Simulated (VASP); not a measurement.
# Ni5C2 in VASP: notebook

The runs below take Ni5C2 through single point, with vdW-DF, vdW-DF2.

All numbers are computed with VASP 6.6.1; they aren't measurements. Logs are shortened: lines on timing, memory, paths and dates and some standing lists are left out, and cuts for length are marked.

## (1) Starting point

The cell holds a slab with vacuum, 7 atoms: a = 2.492 Å, b = 2.492 Å, c = 23.086 Å, α = 90.00°, β = 90.00°, γ = 120.00°.

The cell was built by a generator and needn't be a form met in nature.

## (2) Single point, vdW-DF, collinear spin, ferromagnetic start

Contents of INCAR:

```
  PREC = Accurate
  ENCUT = 520
  EDIFF = 1E-6
  ISMEAR = -1
  SIGMA = 0.05
  LREAL = False
  LASPH = True
  NELM = 100
  ALGO = Normal
  ISIF = 2
  LWAVE = False
  LCHARG = False
  ISPIN = 2
  MAGMOM = 1 1 1 1 1 0 0
  LORBIT = 11
  LMAXMIX = 4
  GGA = RE
  LUSE_VDW = True
  AGGAC = 0.0
  NBANDS = 42
```

Contents of KPOINTS:

```
Automatic mesh
0
Gamma
  12 12 1
```

Contents of POSCAR:

```
Ni5C2
1.0
    2.4920000000      0.0000000000      0.0000000000
   -1.2460000000      2.1581353062      0.0000000000
    0.0000000000      0.0000000000     23.0860000000
Ni C
5 2
Direct
    0.0000000000      0.0000000000      0.2815559213
    0.3333333333      0.6666666667      0.3696612666
    0.6666666667      0.3333333333      0.4577666118
    0.0000000000      0.0000000000      0.5458719570
    0.3333333333      0.6666666667      0.6339773023
    0.3333333333      0.6666666667      0.7184440787
    0.6666666667      0.3333333333      0.7184440787
```

Potentials or basis: VASP PAW PBE potentials, release 64 (Ni, C).

Started as:

```bash
cat potpaw_PBE.64/Ni/POTCAR potpaw_PBE.64/C/POTCAR > POTCAR
mpirun -np 1 vasp_std > vasp.out
```

OUTCAR:

```text
PREC = Accurate
   ENCUT = 520
   EDIFF = 1E-6
   ISMEAR = -1
   LREAL = False
   LASPH = True
   NELM = 100
   ISIF = 2
   ISPIN = 2
   LORBIT = 11
   GGA = RE

 ion  position               nearest neighbor table
   1  0.000  0.000  0.282-   2 2.49   2 2.49   2 2.49
   2  0.333  0.667  0.370-   3 2.49   3 2.49   3 2.49   1 2.49   1 2.49   1 2.49
   3  0.667  0.333  0.458-   2 2.49   2 2.49   4 2.49   4 2.49   4 2.49   2 2.49
   4  0.000  0.000  0.546-   3 2.49   3 2.49   3 2.49   5 2.49   5 2.49   5 2.49
   5  0.333  0.667  0.634-   6 1.95   7 2.42   7 2.42   7 2.42   4 2.49   4 2.49   4 2.49
   6  0.333  0.667  0.718-   7 1.44   7 1.44   7 1.44   5 1.95
   7  0.667  0.333  0.718-   6 1.44   6 1.44   6 1.44   5 2.42   5 2.42   5 2.42

  LATTYP: Found a hexagonal cell.
 ALAT       =     2.4920000000
 C/A-ratio  =     9.2640449438

  Lattice vectors:

 A1 = (   2.4920000000,   0.0000000000,   0.0000000000)
 A2 = (  -1.2460000000,   2.1581353062,   0.0000000000)
 A3 = (   0.0000000000,   0.0000000000,  23.0860000000)

Analysis of symmetry for initial positions (statically):
=====================================================================
 Subroutine PRICEL returns:
 Original cell was already a primitive cell.

 Routine SETGRP: Setting up the symmetry group for a
 hexagonal supercell.

 Subroutine GETGRP returns: Found  6 space group operations
 (whereof  6 operations were pure point group operations)
 out of a pool of 24 trial point group operations.

The static configuration has the point symmetry C_3v.

Analysis of symmetry for dynamics (positions and initial velocities):
=====================================================================
 Subroutine PRICEL returns:
 Original cell was already a primitive cell.

 Routine SETGRP: Setting up the symmetry group for a
 hexagonal supercell.

 Subroutine GETGRP returns: Found  6 space group operations
 (whereof  6 operations were pure point group operations)
 out of a pool of 24 trial point group operations.

The dynamic configuration has the point symmetry C_3v.

Analysis of structural, dynamic, and magnetic symmetry:
=====================================================================
 Subroutine PRICEL returns:
 Original cell was already a primitive cell.

 Routine SETGRP: Setting up the symmetry group for a
 hexagonal supercell.

 Subroutine GETGRP returns: Found  6 space group operations
 (whereof  6 operations were pure point group operations)
 out of a pool of 24 trial point group operations.

The overall configuration has the point symmetry C_3v.

 Subroutine INISYM returns: Found  6 space group operations
 (whereof  6 operations are pure point group operations),
 and found     1 'primitive' translations

----------------------------------------------------------------------------------------

                                     Primitive cell

  volume of cell :     124.1582

  direct lattice vectors                    reciprocal lattice vectors
     2.492000000  0.000000000  0.000000000     0.401284109  0.231681488  0.000000000
    -1.246000000  2.158135306  0.000000000     0.000000000  0.463362977  0.000000000
     0.000000000  0.000000000 23.086000000     0.000000000  0.000000000  0.043316296

  length of vectors
     2.492000000  2.492000000 23.086000000     0.463362977  0.463362977  0.043316296

  position of ions in fractional coordinates (direct lattice)
     0.000000000  0.000000000  0.281555921
     0.333333333  0.666666667  0.369661267
     0.666666667  0.333333333  0.457766612
     0.000000000  0.000000000  0.545871957
     0.333333333  0.666666667  0.633977302
     0.333333333  0.666666667  0.718444079
     0.666666667  0.333333333  0.718444079

  ion indices of the primitive-cell ions
   primitive index   ion index
                 1           1
                 2           2
                 3           3
[... 37 lines left out ...]
  0.333333 -0.000000  0.000000      6.000000
  0.416667 -0.000000  0.000000      6.000000
[... 11 lines left out ...]
  0.333333  0.250000  0.000000     12.000000
  0.333333  0.333333  0.000000      2.000000
   k-points           NKPTS =     19   k-points in BZ     NKDIM =     19   number of bands    NBANDS=     42
   number of dos      NEDOS =    301   number of ions     NIONS =      7
   total plane-waves  NPLWV =  72000
   dimension x,y,z NGX =    20 NGY =   20 NGZ =  180
   dimension x,y,z NGXF=    40 NGYF=   40 NGZF=  360
   ions per type =               5   2
   NGX,Y,Z   is equivalent  to a cutoff of  13.34, 13.34, 12.96 a.u.
   NGXF,Y,Z  is equivalent  to a cutoff of  26.68, 26.68, 25.92 a.u.
 SYSTEM =  unknown system
   PREC   = accura    normal or accurate (medium, high low for compatibility)
   ISTART =      0    job   : 0-new  1-cont  2-samecut
   ICHARG =      2    charge: 1-file 2-atom 10-const
   ISPIN  =      2    spin polarized calculation?
   LNONCOLLINEAR =      F non collinear calculations
   LSORBIT =      F    spin-orbit coupling
   LASPH  =      T    aspherical Exc in radial PAW
   ENCUT  =  520.0 eV  38.22 Ry    6.18 a.u.   4.63  4.63 42.92*2*pi/ulx,y,z
   NELM   =    100;   NELMIN=  2; NELMDL= -5     # of ELM steps
   EDIFF  = 0.1E-05   stopping-criterion for ELM
   LREAL  =      F    real-space projection
   EDIFFG = 0.1E-04   stopping-criterion for IOM
   NSW    =      0    number of steps for IOM
   IBRION =     -1    ionic relax: 0-MD 1-quasi-New 2-CG
   NFREE  =      0    steps in history (QN), initial steepest desc. (CG)
   ISIF   =      2    stress and relaxation
   ISYM   =      2    0-nonsym 1-usesym 2-fastsym
   POTIM  = 0.5000    time-step for ionic-motion
   TEBEG  =    0.0;   TEEND  =   0.0 temperature during run
   PSTRESS=    0.0 pullay stress
   NELECT =      58.0000    total number of electrons
   NUPDOWN=      -1.0000    fix difference up-down
   EMIN   =  10.00;   EMAX   =-10.00  energy-range for DOS
   EFERMI =   0.00;   METHOD = LEGACY
   ISMEAR =    -1;   SIGMA  =   0.05  broadening in eV -4-tet -1-fermi 0-gaus
   EFERMI_NEDOS =   21; number of points for ismear=-14 and -15
   IALGO  =     38    algorithm
   IMIX   =      4    mixing-type and parameters
     AMIX     =   0.40;   BMIX     =  1.00
     AMIX_MAG =   1.60;   BMIX_MAG =  1.00
  volume/ion in A,a.u.               =      17.74       119.69
  Fermi-wavevector in a.u.,A,eV,Ry     =   1.270259  2.400442 21.953797  1.613559
  Thomas-Fermi vector in A             =   2.403256
   LORBIT       =     11    0 simple, 1 ext, 2 COOP (PROOUT), +10 PAW based schemes
   GGA     = RE    functional components
   LHFCALC =     F    Hartree Fock is set to
   AEXX    =    0.0000 exact exchange contribution
   IVDW_NL    =     1    kernel type
   BPARAM     = 6.3000
   IVDW    =     0    specifies the selected vdW correction
   LEPSILON=     F    determine dielectric tensor
   LRPA    =     F    only Hartree local field effects (RPA)
 spin polarized calculation
  energy-cutoff  :      520.00
  volume of cell :      124.16
 maximum number of plane-waves:      3374
 NGX is ok and might be reduce to    20
   NGX =  9   NGY =  9   NGZ = 85

 number of electron      58.0000012 magnetization       2.7503198

 Free energy of the ion-electron system (eV)
  ---------------------------------------------------
  ext. energy  EPLUGINS =         0.00000000
  ---------------------------------------------------
  free energy    TOTEN  =       -23.13717473 eV

  energy without entropy =      -23.05932189  energy(sigma->0) =      -23.09824831

 E-fermi :   3.0949     XC(G=0):  -7.8926

 val. band max:        3.0854059728   @ k =   0.3333   0.3333   0.0000
 cond. band min:       3.0974876056   @ k =   0.3333   0.3333   0.0000
 fundamental gap:      0.0120816328
 Fermi energy:         3.0948800314

 spin component 1

 k-point     1 :       0.0000    0.0000    0.0000
  band No.  band energies     occupation
      1     -17.6592      1.00000
      2      -6.7958      1.00000
      3      -5.3132      1.00000
      4      -4.2575      1.00000
      5      -2.9102      1.00000
      6      -1.9307      1.00000
[... 825 lines left out ...]
     40      11.6514      0.00000
     41      12.3640      0.00000
 Fermi energy:         3.0948800314

 spin component 2

 k-point     1 :       0.0000    0.0000    0.0000
  band No.  band energies     occupation
      1     -17.6428      1.00000
      2      -6.7859      1.00000
      3      -5.3656      1.00000
      4      -4.2997      1.00000
      5      -2.9062      1.00000
      6      -1.7547      1.00000
[... 825 lines left out ...]
     40      11.7699      0.00000
     41      12.5107      0.00000
 [bands above 41 left out]

------------------------ aborting loop because EDIFF is reached ----------------------------------------

  FORCE on cell =-STRESS in cart. coord.  units (eV):
  Direction    XX          YY          ZZ          XY          YZ          ZX
  --------------------------------------------------------------------------------------
  -------------------------------------------------------------------------------------
  Total        3.8136894      3.8136894      4.6653415      0.0000000      0.0000000      0.0000000
  in kB       49.2130756     49.2130756     60.2030683      0.0000000      0.0000000      0.0000000
  external PRESSURE =      52.8764065 kB  Pullay stress =       0.0000000 kB

 VOLUME and BASIS-vectors are now :
 -----------------------------------------------------------------------------
  energy-cutoff  :      520.00
  volume of cell :      124.16
      direct lattice vectors                 reciprocal lattice vectors
     2.492000000  0.000000000  0.000000000     0.401284109  0.231681488  0.000000000
    -1.246000000  2.158135306  0.000000000     0.000000000  0.463362977  0.000000000
     0.000000000  0.000000000 23.086000000     0.000000000  0.000000000  0.043316296

 POSITION                                       TOTAL-FORCE (eV/Angst)
 -----------------------------------------------------------------------------------
      0.00000      0.00000      6.50000        -0.000000      0.000000     -0.118395
     -0.00000      1.43876      8.53400        -0.000000     -0.000000     -0.099562
      1.24600      0.71938     10.56800         0.000000     -0.000000      0.011359
      0.00000      0.00000     12.60200        -0.000000      0.000000     -0.094189
     -0.00000      1.43876     14.63600         0.000000     -0.000000     -1.220955
     -0.00000      1.43876     16.58600        -0.000000      0.000000      1.135863
      1.24600      0.71938     16.58600        -0.000000      0.000000      0.385879
 -----------------------------------------------------------------------------------
    total drift:                                0.000001     -0.000001      0.000119

  FREE ENERGIE OF THE ION-ELECTRON SYSTEM (eV)
  ---------------------------------------------------
  free  energy   TOTEN  =       -23.1371747307 eV

  energy  without entropy=      -23.0593218863  energy(sigma->0) =      -23.09824831

Total vdW correction in eV:     10.3483087

 total charge

# of ion       s       p       d       tot
------------------------------------------
    1        0.484   0.365   8.340   9.188
    2        0.489   0.477   8.348   9.314
    3        0.494   0.480   8.349   9.322
    4        0.494   0.485   8.347   9.325
    5        0.469   0.518   8.469   9.456
    6        0.856   1.820   0.000   2.676
    7        0.859   1.767   0.000   2.627
--------------------------------------------------
tot          4.144   5.912  41.852  51.908

 magnetization (x)

# of ion       s       p       d       tot
------------------------------------------
    1       -0.009  -0.024   0.644   0.611
    2       -0.009  -0.026   0.671   0.636
    3       -0.007  -0.025   0.627   0.595
    4       -0.006  -0.021   0.556   0.529
    5       -0.007  -0.019   0.440   0.414
    6       -0.002  -0.017   0.000  -0.018
    7        0.003   0.032   0.000   0.035
--------------------------------------------------
tot         -0.037  -0.100   2.937   2.801
```

Run time: 16 min. Hardware: 1 thread of Intel Xeon Platinum 8488C (Sapphire Rapids), shared host; peak memory 0.76 GiB.

What came out:

```
Free energy                                           : -23.1372 eV
Largest force                                         : 1.221 eV/Å
Band gap on the k mesh                                : none (metal or under the smearing width)
Net moment                                            : 2.75 μB per cell
Site moments                                          : Ni +0.61, +0.64, +0.59, +0.53, +0.41; C -0.02, +0.04 μB
Valence electrons inside the program's atomic spheres : Ni 9.19, 9.31, 9.32, 9.46; C 2.68, 2.63
```

Forces on the atoms (eV/Å):
```
Ni   0.000  0.000 -0.118
Ni   0.000  0.000 -0.100
Ni   0.000  0.000  0.011
Ni   0.000  0.000 -0.094
Ni   0.000  0.000 -1.221
C    0.000  0.000  1.136
C    0.000  0.000  0.386
```

Caveat: the PAW data sets were made with another functional, which shifts forces and pressure a little.

## (3) Single point, vdW-DF2, collinear spin, ferromagnetic start

Edit INCAR of step 2 so:

```diff
@@ -16,5 +16,6 @@
   LMAXMIX = 4
-  GGA = RE
+  GGA = ML
   LUSE_VDW = True
   AGGAC = 0.0
+  ZAB_VDW = -1.8867
   NBANDS = 42
```

KPOINTS is that of step 2.

POSCAR is that of step 2.

Potentials or basis: VASP PAW PBE potentials, release 64 (Ni, C).

Started as:

```bash
cat potpaw_PBE.64/Ni/POTCAR potpaw_PBE.64/C/POTCAR > POTCAR
mpirun -np 1 vasp_std > vasp.out
```

Run time: 12 min. Hardware: 1 thread of Intel Xeon Platinum 8488C (Sapphire Rapids), shared host; peak memory 0.76 GiB.

The run converged. Its results:

```yaml
Free_energy: -24.1235 eV
Largest_force: 1.392 eV/Å
Band_gap_on_the_k_mesh: none (metal or under the smearing width)
Net_moment: 2.62 μB per cell
Site_moments: Ni +0.58, +0.61, +0.56, +0.49, +0.40; C -0.02, +0.04 μB
Valence_electrons_inside_the_program's_atomic_spheres: Ni 9.21, 9.34, 9.35, 9.48; C 2.69, 2.64
```

Forces on the atoms (eV/Å):
```
Ni   0.000  0.000 -0.317
Ni   0.000  0.000 -0.098
Ni   0.000  0.000  0.014
Ni   0.000  0.000 -0.099
Ni   0.000  0.000 -1.392
C    0.000  0.000  1.249
C    0.000  0.000  0.644
```

Levels at points of the mesh, in eV from the Fermi level:
Spin up:
```tsv
k point	band 28	band 29	band 30	band 31	band 32	band 33
(0.00, 0.00, 0.00)	-1.01	-1.01	-0.69	-0.69	-0.53	-0.53
(0.50, 0.00, 0.00)	-0.35	-0.27	0.12	1.19	2.08	2.59
```
Spin down:
```tsv
k point	band 23	band 24	band 25	band 26	band 27	band 28	band 29	band 30	band 31	band 32
(0.00, 0.00, 0.00)	-1.33	-0.87	-0.87	-0.73	-0.73	-0.52	-0.52	-0.17	-0.17	0.03
(0.50, 0.00, 0.00)	-0.07	0.09	0.11	0.14	0.19	0.30	0.41	0.43	1.38	2.29
```

Caveat: the PAW data sets were made with another functional, which shifts forces and pressure a little.
